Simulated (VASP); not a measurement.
# B2P3 in VASP: further runs, part 2 of 2

VASP 6.6.1. The steps go on from the part before.

**4. Single point, PBE**

INCAR reads:

```
SYSTEM = B2P3
PREC = Accurate ; ENCUT = 520
EDIFF = 1E-6 ; ISMEAR = -1
SIGMA = 0.3447 ; LREAL = Auto
LASPH = .True. ; NELM = 80
ALGO = Normal ; ISIF = 2
LWAVE = .False. ; LCHARG = .False.
GGA = PE ; ISYM = 0
NBANDS = 70
```

KPOINTS reads:

```
Automatic mesh
0
Gamma
  1 1 1
  0.25 0.25 0.25
```

POSCAR reads:

```
B2P3
1.0
    7.0141520000      0.0701380000     -0.0048670000
    0.0701380000      7.2226980000      0.0539610000
   -0.0048670000      0.0539610000      7.2453270000
P B
15 10
Direct
    0.3056222544      0.9316732048      0.9434234570
    0.5436717285      1.0143862384      0.6525916297
    0.6714499872      0.2856580080      1.0260432076
    0.1042527705      1.1025670693      0.0991633334
    0.2305175997      0.0729513189      0.5401977582
    0.6912283693      1.0159502509      0.2842753014
   -0.0373612548      0.4304276834     -0.0511985374
    0.7017467723      0.5804620492      0.5709827988
   -0.0951650640      0.7812604337      0.5884159869
    0.9539513906      0.2678183041      0.5301611836
    0.5364145586      0.7428748656      0.3256639016
    0.4435502685      0.4336433481      0.2845449116
    0.0498489162      0.5133092353      0.3918961746
    0.3752953925      0.3303585350      0.6128241121
    0.3239340065      0.4830201101     -0.1583266927
   -0.3846581455      0.9067076510      1.0071832530
    0.7690532639      0.7608667144      0.8582614495
    0.8088651402      0.2738542598      0.2647690431
    0.3099496426      0.6345545204      0.2733286335
    0.1870952595      0.8837316056     -0.3049607628
    0.9450679621     -0.0876522249      0.1932575918
    0.0796766837      0.7306694261      0.1588375699
    0.9068856623     -0.3085309828      0.0294095012
    0.3046856454      0.2190497464      0.2482309993
    0.1663193693      0.5939599247     -0.3748719961
```

Launch:

```
cat potpaw_PBE.64/P/POTCAR potpaw_PBE.64/B/POTCAR > POTCAR
mpirun -np 1 vasp_std > vasp.out
```

Wall time 67 s (1 thread of Intel Xeon 8259CL, shared host); peak memory 0.39 GiB.

The run converged. Its results:

```
Free energy            : -128.0880 eV
Pressure               : -1.0 GPa
Largest force          : 5.815 eV/Å
Band gap on the k mesh : zero (an odd number of electrons rules out a gap without spin polarisation)
```

Forces in eV/Å, atoms in the order of the input:
```
P    0.677 -1.072 -0.751
P   -0.118 -0.097 -0.052
P    1.038  0.711  0.899
P    1.004  1.318 -0.364
P    0.674  2.639 -2.364
P    0.187 -0.928 -1.695
P   -0.754 -0.301  0.004
P   -1.504 -0.628  0.488
P    1.298  1.822  1.987
P   -1.643 -0.336 -1.199
P    1.962  0.486  1.005
P    2.379 -4.568 -0.323
P    1.232  0.996  0.898
P    1.083 -1.366 -0.502
P   -1.563  1.319  0.211
B   -0.651 -0.015 -0.723
B   -0.574  1.249 -0.071
B   -0.797 -0.741  0.378
B   -4.533  3.375 -1.371
B   -0.144 -3.215  1.690
B   -1.419  0.345  0.547
B    3.580 -0.814  2.007
B   -0.547 -0.314 -1.850
B   -1.523 -1.779  0.502
B    0.658  1.913  0.649
```

Stress tensor (GPa, compression positive):
```
-3.04 -0.44 -3.78
-0.44  4.06 -2.34
-3.78 -2.34 -4.07
```

Levels at points of the mesh, in eV from the Fermi level:
```
           k point  band 50  band 51  band 52  band 53  band 54  band 55  band 56  band 57
(0.25, 0.25, 0.25)    -0.57    -0.44    -0.22    -0.07     0.20     0.50     0.73     0.85
```

Caveat: the k points lie up to 0.90 Å⁻¹ apart, too coarse for converged energies and pressures of a metal; the atoms stand as in a frame of molecular dynamics; so wide a smearing shifts energies and pressures.

**5. Single point, PBE**

INCAR reads:

```
PREC = Accurate ; ENCUT = 520
EDIFF = 1E-6 ; ISMEAR = -1
SIGMA = 0.3447 ; LREAL = Auto
LASPH = T ; NELM = 80
ALGO = Normal ; ISIF = 2
LWAVE = F ; LCHARG = F
GGA = PE ; ISYM = 0
NBANDS = 70
```

KPOINTS is that of step 4.

POSCAR reads:

```
B2P3
1.0
    7.0141520000      0.0701380000     -0.0048670000
    0.0701380000      7.2226980000      0.0539610000
   -0.0048670000      0.0539610000      7.2453270000
P B
15 10
Direct
    0.2582572618      0.8057441422      0.8539083437
    0.5602682537      1.0593788838      0.8129048808
    0.6718456848      0.3957452965      1.1920150824
    0.1289899523      0.9543015264      0.0776519444
    0.4752169201      0.0102124943      0.4092858479
    0.7462520256      0.9729032226      0.1564873715
   -0.2017256690      0.2438616273     -0.2012611461
    0.7269453182      0.7568508254      0.6698090529
    0.0870032153      0.8862386171      0.5053998422
    0.8698748601      0.2275509074      0.5170444076
    0.5304042129      0.7501890672      0.3598790676
    0.3549114672      0.4364320896      0.3232897621
   -0.0799559227      0.5406085599      0.4134390451
    0.5205218405      0.5417733288      0.6043160991
    0.1803739211      0.5258750597     -0.1791814040
   -0.3869170906      0.7491160869      0.9762111250
    0.7561963308      0.5483498434      0.9357236605
    0.7219645974      0.1551401323      0.3288768450
    0.4295992480      0.7065297596      0.0862972516
    0.0417625531      1.0850418552     -0.6060076633
    0.9870057354     -0.2206350350      0.1738962843
   -0.0143326951      0.5636110941      0.1725606345
    0.9403914092     -0.5703458990     -0.0141025629
    0.2650858704      0.1910882728      0.2806938677
   -0.0029851032      0.6718432838     -0.3828278370
```

Potentials or basis: VASP PAW PBE potentials, release 64 (P, B).

Launch:

```
cat potpaw_PBE.64/P/POTCAR potpaw_PBE.64/B/POTCAR > POTCAR
mpirun -np 1 vasp_std > vasp.out
```

OUTCAR:

```text
PREC = Accurate
   ENCUT = 520
   EDIFF = 1E-6
   ISMEAR = -1
   LREAL = Auto
   LASPH = T
   NELM = 80
   ISIF = 2
   GGA = PE
   ISYM = 0

 ion  position               nearest neighbor table
   1  0.258  0.806  0.854-  15 2.12   4 2.15  19 2.17   2 2.84   9 2.84
   2  0.560  0.059  0.813-   7 2.16  16 2.54   8 2.68   1 2.84   6 2.86
   3  0.672  0.396  0.192-  18 2.01  17 2.23  23 2.42  12 2.43  22 2.54  13 2.61
   4  0.129  0.954  0.078-  21 1.76   1 2.15  24 2.48  20 2.56   6 2.75
   5  0.475  0.010  0.409-  11 1.95  18 2.12  24 2.15   6 2.65
   6  0.746  0.973  0.156-  18 1.83  21 2.17  16 2.30   5 2.65  11 2.66   4 2.75   2 2.86
   7  0.798  0.244  0.799-  10 2.11   2 2.16  23 2.18  17 2.44
   8  0.727  0.757  0.670-  25 2.02  14 2.20  16 2.36  17 2.43  11 2.64   2 2.68  13 2.78   9 2.96

   9  0.087  0.886  0.505-  20 1.66  25 1.86   1 2.84  13 2.87  10 2.87   8 2.96
  10  0.870  0.228  0.517-  18 1.80  20 1.81   7 2.11  13 2.40   9 2.87
  11  0.530  0.750  0.360-   5 1.95  19 2.13  14 2.31  12 2.62   8 2.64   6 2.66
  12  0.355  0.436  0.323-  24 1.92   3 2.43  14 2.48  11 2.62
  13  0.920  0.541  0.413-  22 1.81  25 1.85  10 2.40  21 2.48   3 2.61   8 2.78   9 2.87
  14  0.521  0.542  0.604-   8 2.20  11 2.31  12 2.48  15 2.86
  15  0.180  0.526  0.821-   1 2.12  23 2.18  25 2.20  14 2.86
  16  0.613  0.749  0.976-  19 1.55  17 1.78   6 2.30   8 2.36   2 2.54
  17  0.756  0.548  0.936-  23 1.58  16 1.78   3 2.23   8 2.43   7 2.44
  18  0.722  0.155  0.329-  10 1.80   6 1.83   3 2.01   5 2.12
  19  0.430  0.707  0.086-  16 1.55  11 2.13   1 2.17
  20  0.042  0.085  0.394-   9 1.66  10 1.81  24 1.94   4 2.56
  21  0.987  0.779  0.174-  22 1.56   4 1.76   6 2.17  13 2.48
  22  0.986  0.564  0.173-  21 1.56  23 1.71  13 1.81   3 2.54
  23  0.940  0.430  0.986-  17 1.58  22 1.71   7 2.18  15 2.18   3 2.42
  24  0.265  0.191  0.281-  12 1.92  20 1.94   5 2.15   4 2.48
  25  0.997  0.672  0.617-  13 1.85   9 1.86   8 2.02  15 2.20

IMPORTANT INFORMATION: All symmetrisations will be switched off!
NOSYMM: (Re-)initialisation of all symmetry stuff for point group C_1.

----------------------------------------------------------------------------------------

                                     Primitive cell

  volume of cell :     367.0000

  direct lattice vectors                    reciprocal lattice vectors
     7.014152000  0.070138000 -0.004867000     0.142582836 -0.001385383  0.000106097
     0.070138000  7.222698000  0.053961000    -0.001385383  0.138473583 -0.001032240
    -0.004867000  0.053961000  7.245327000     0.000106097 -0.001032240  0.138027755

  length of vectors
     7.014504352  7.223240099  7.245529574     0.142589606  0.138484360  0.138031655

  position of ions in fractional coordinates (direct lattice)
     0.258257262  0.805744142  0.853908344
     0.560268254  0.059378884  0.812904881
     0.671845685  0.395745297  0.192015082
     0.128989952  0.954301526  0.077651944
     0.475216920  0.010212494  0.409285848
     0.746252026  0.972903223  0.156487371
[... 17 lines left out ...]
     0.265085870  0.191088273  0.280693868
     0.997014897  0.671843284  0.617172163

  ion indices of the primitive-cell ions
   primitive index   ion index
                 1           1
                 2           2
                 3           3
                 4           4
                 5           5
                 6           6
[... 17 lines left out ...]
                24          24
                25          25

----------------------------------------------------------------------------------------

 KPOINTS: Automatic mesh

Automatic generation of k-mesh.
 Grid dimensions read from file:
 generate k-points for:    1    1    1

 Generating k-lattice:

  Cartesian coordinates                     Fractional coordinates (reciprocal lattice)
     0.142582836 -0.001385383  0.000106097     1.000000000  0.000000000  0.000000000
    -0.001385383  0.138473583 -0.001032240     0.000000000  1.000000000  0.000000000
     0.000106097 -0.001032240  0.138027755     0.000000000  0.000000000  1.000000000

  Length of vectors
     0.142589606  0.138484360  0.138031655

  Shift w.r.t. Gamma in fractional coordinates (k-lattice)
     0.250000000  0.250000000  0.250000000

 Subroutine IBZKPT returns following result:
 ===========================================

 Found      1 irreducible k-points:

 Following reciprocal coordinates:
            Coordinates               Weight
  0.250000  0.250000  0.250000      2.000000
   k-points           NKPTS =      1   k-points in BZ     NKDIM =      1   number of bands    NBANDS=     70
   number of dos      NEDOS =    301   number of ions     NIONS =     25
   total plane-waves  NPLWV = 157464
   dimension x,y,z NGX =    54 NGY =   54 NGZ =   54
   dimension x,y,z NGXF=   108 NGYF=  108 NGZF=  108
   ions per type =              15  10
   NGX,Y,Z   is equivalent  to a cutoff of  12.80, 12.43, 12.39 a.u.
   NGXF,Y,Z  is equivalent  to a cutoff of  25.60, 24.86, 24.78 a.u.
 SYSTEM =  unknown system
   PREC   = accura    normal or accurate (medium, high low for compatibility)
   ISTART =      0    job   : 0-new  1-cont  2-samecut
   ICHARG =      2    charge: 1-file 2-atom 10-const
   ISPIN  =      1    spin polarized calculation?
   LNONCOLLINEAR =      F non collinear calculations
   LSORBIT =      F    spin-orbit coupling
   LASPH  =      T    aspherical Exc in radial PAW
   ENCUT  =  520.0 eV  38.22 Ry    6.18 a.u.  13.04 13.43 13.47*2*pi/ulx,y,z
   NELM   =     80;   NELMIN=  2; NELMDL= -5     # of ELM steps
   EDIFF  = 0.1E-05   stopping-criterion for ELM
   LREAL  =      T    real-space projection
   EDIFFG = 0.1E-04   stopping-criterion for IOM
   NSW    =      0    number of steps for IOM
   IBRION =     -1    ionic relax: 0-MD 1-quasi-New 2-CG
   NFREE  =      0    steps in history (QN), initial steepest desc. (CG)
   ISIF   =      2    stress and relaxation
   ISYM   =      0    0-nonsym 1-usesym 2-fastsym
   POTIM  = 0.5000    time-step for ionic-motion
   TEBEG  =    0.0;   TEEND  =   0.0 temperature during run
   PSTRESS=    0.0 pullay stress
   NELECT =     105.0000    total number of electrons
   NUPDOWN=      -1.0000    fix difference up-down
   EMIN   =  10.00;   EMAX   =-10.00  energy-range for DOS
   EFERMI =   0.00;   METHOD = LEGACY
   ISMEAR =    -1;   SIGMA  =   0.34  broadening in eV -4-tet -1-fermi 0-gaus
   EFERMI_NEDOS =   21; number of points for ismear=-14 and -15
   IALGO  =     38    algorithm
   IMIX   =      4    mixing-type and parameters
     AMIX     =   0.40;   BMIX     =  1.00
     AMIX_MAG =   1.60;   BMIX_MAG =  1.00
  volume/ion in A,a.u.               =      14.68        99.07
  Fermi-wavevector in a.u.,A,eV,Ry     =   1.078738  2.038519 15.832764  1.163675
  Thomas-Fermi vector in A             =   2.214684
   LORBIT       =      0    0 simple, 1 ext, 2 COOP (PROOUT), +10 PAW based schemes
   GGA     = PE    functional components
   LHFCALC =     F    Hartree Fock is set to
   AEXX    =    0.0000 exact exchange contribution
   IVDW    =     0    specifies the selected vdW correction
   LEPSILON=     F    determine dielectric tensor
   LRPA    =     F    only Hartree local field effects (RPA)
 non-spin polarized calculation
  energy-cutoff  :      520.00
  volume of cell :      367.00
 maximum number of plane-waves:      9885
 NGX is ok and might be reduce to    54
   NGX = 27   NGY = 27   NGZ = 27

 number of electron     104.9999996 magnetization

 Free energy of the ion-electron system (eV)
  ---------------------------------------------------
  ext. energy  EPLUGINS =         0.00000000
  ---------------------------------------------------
  free energy    TOTEN  =      -128.94063020 eV

  energy without entropy =     -125.47278053  energy(sigma->0) =     -127.20670536

 E-fermi :   6.0018     XC(G=0): -10.1068

 val. band max:        5.8744416548   @ k =   0.2500   0.2500   0.2500
 cond. band min:       6.2937343142   @ k =   0.2500   0.2500   0.2500
 fundamental gap:      0.4192926594
 Fermi energy:         6.0018191396

 k-point     1 :       0.2500    0.2500    0.2500
  band No.  band energies     occupation
      1      -9.3423      2.00000
      2      -8.4481      2.00000
      3      -8.1180      2.00000
      4      -7.6392      2.00000
      5      -7.4434      2.00000
      6      -6.8608      2.00000
[... 56 lines left out ...]
     63       8.2325      0.00309
     64       8.4218      0.00178
 [bands above 64 left out]

------------------------ aborting loop because EDIFF is reached ----------------------------------------

  FORCE on cell =-STRESS in cart. coord.  units (eV):
  Direction    XX          YY          ZZ          XY          YZ          ZX
  --------------------------------------------------------------------------------------
  -------------------------------------------------------------------------------------
  Total        5.5503920     17.9589456     12.1150380     -3.4323952      0.5273474     -9.3073432
  in kB       24.2308252     78.4016826     52.8894840    -14.9844854      2.3021912    -40.6321945
  external PRESSURE =      51.8406639 kB  Pullay stress =       0.0000000 kB

 VOLUME and BASIS-vectors are now :
 -----------------------------------------------------------------------------
  energy-cutoff  :      520.00
  volume of cell :      367.00
      direct lattice vectors                 reciprocal lattice vectors
     7.014152000  0.070138000 -0.004867000     0.142582836 -0.001385383  0.000106097
     0.070138000  7.222698000  0.053961000    -0.001385383  0.138473583 -0.001032240
    -0.004867000  0.053961000  7.245327000     0.000106097 -0.001032240  0.138027755

 POSITION                                       TOTAL-FORCE (eV/Angst)
 -----------------------------------------------------------------------------------
      1.86381      5.88384      6.22907         1.307824      0.462710      0.351611
      3.93002      0.51204      5.89024         0.189939     -0.801311      0.238076
      4.73925      2.91583      1.40930        -1.333420      0.040403     -0.161700
      0.97131      6.90587      0.61348         1.682771      2.033519     -0.786788
      3.33197      0.12918      2.96365        -1.419982      5.591827      0.599759
      5.30180      7.08777      1.18267         0.961514     -2.858243     -1.716523
[... 17 lines left out ...]
      1.87139      1.41391      2.04274        -0.845872     -2.389001      1.436293
      7.03733      4.95575      4.50302        -0.359993     -0.046363      1.013438
 -----------------------------------------------------------------------------------
    total drift:                                0.000038     -0.000024     -0.003915

  FREE ENERGIE OF THE ION-ELECTRON SYSTEM (eV)
  ---------------------------------------------------
  free  energy   TOTEN  =      -128.9406301995 eV

  energy  without entropy=     -125.4727805291  energy(sigma->0) =     -127.20670536
```

It took 86 s on 1 thread of Intel Xeon 8259CL, shared host; peak memory 0.41 GiB.

What came out:

```
Free energy            : -128.9406 eV
Pressure               : 5.2 GPa
Largest force          : 5.800 eV/Å
Band gap on the k mesh : zero (an odd number of electrons rules out a gap without spin polarisation)
```

Forces on the atoms (eV/Å):
```
P    1.308  0.463  0.352
P    0.190 -0.801  0.238
P   -1.333  0.040 -0.162
P    1.683  2.034 -0.787
P   -1.420  5.592  0.600
P    0.962 -2.858 -1.717
P    0.060  0.405  1.888
P    0.142  0.063  1.037
P    2.673 -4.149  1.638
P    1.150  3.199  0.435
P    0.534 -3.086 -1.797
P   -0.308 -1.002 -1.689
P   -0.641 -2.791  0.892
P   -0.724 -0.059 -0.057
P   -1.896 -0.765 -0.826
B    2.865 -0.128 -1.235
B   -2.427  1.723  0.538
B   -1.983  0.299 -0.764
B   -1.770  0.297  2.123
B    1.272  4.445 -2.121
B   -1.463  1.825  0.984
B    0.251 -2.607 -0.969
B    2.082  0.296 -1.051
B   -0.846 -2.389  1.436
B   -0.360 -0.046  1.013
```

Caveat: the k points lie up to 0.90 Å⁻¹ apart, too coarse for converged energies and pressures of a metal; the atoms stand as in a frame of molecular dynamics; so wide a smearing shifts energies and pressures.

**6. Overview**

| cell | cutoff (eV) | smearing | mended | gap on the mesh (eV) | pressure (GPa) | largest force (eV/Å) |
| --- | --- | --- | --- | --- | --- | --- |
| as given, atomic positions A | 420 | fermi-dirac 0.2482 eV | yes | none | -2.2 | 3.25 |
| as given, atomic positions B | 520 | fermi-dirac 0.3447 eV | - | none | 2.8 | 9.70 |
| as given, atomic positions C | 520 | fermi-dirac 0.3447 eV | - | none | -1.0 | 5.81 |
| as given, atomic positions D | 520 | fermi-dirac 0.3447 eV | - | none | 5.2 | 5.80 |

Alike in all rows: task single point; level PBE; potentials or basis VASP PAW PBE potentials, release 64 (P, B); no spin polarisation; k mesh 1 × 1 × 1, shifted.

Caveats: some runs use coarse meshes; the atoms stand as in a frame of molecular dynamics; so wide a smearing shifts energies and pressures (at least some runs).

Absolute energies hang on the potentials; compare differences alone.
